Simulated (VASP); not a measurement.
A cell of HfC (rock salt) near equilibrium:

```xyz
2
Lattice="0.0000 2.3236 2.3236 2.3236 0.0000 2.3236 2.3236 2.3236 0.0000" Properties=species:S:1:pos:R:3 pbc="T T T"
Hf     0.0000     0.0000     0.0000
C      2.3236     2.3236     2.3236
```

Computed with PBE GGA, VASP's PBE PAW potentials (set 64) (plane waves; VASP 6.6.1).

```json
[
 {"run": "as it is", "ΔE (meV/atom)": "0.0", "σxx": "-0.08", "σyy": "-0.08", "σzz": "-0.08", "largest shear component, with its sign (GPa)": "0.00", "largest force (eV/Å)": "0.000"},
 {"run": "after one change", "ΔE (meV/atom)": "77.8", "σxx": "-0.60", "σyy": "-0.60", "σzz": "12.17", "largest shear component, with its sign (GPa)": "0.00", "largest force (eV/Å)": "1.732"}
]
```
Stress is in GPa, positive when the cell is compressed.

Name the change that produced these shifts.
A. biaxial strain of -0.5 % in the xz plane
B. atom 1 (Hf) moved by -0.200 Å along z
C. uniaxial strain of -2.0 % along y
D. isotropic strain of +2.0 %

B, atom 1 (Hf) moved by -0.200 Å along z

The compound is HfC in the rock salt structure.
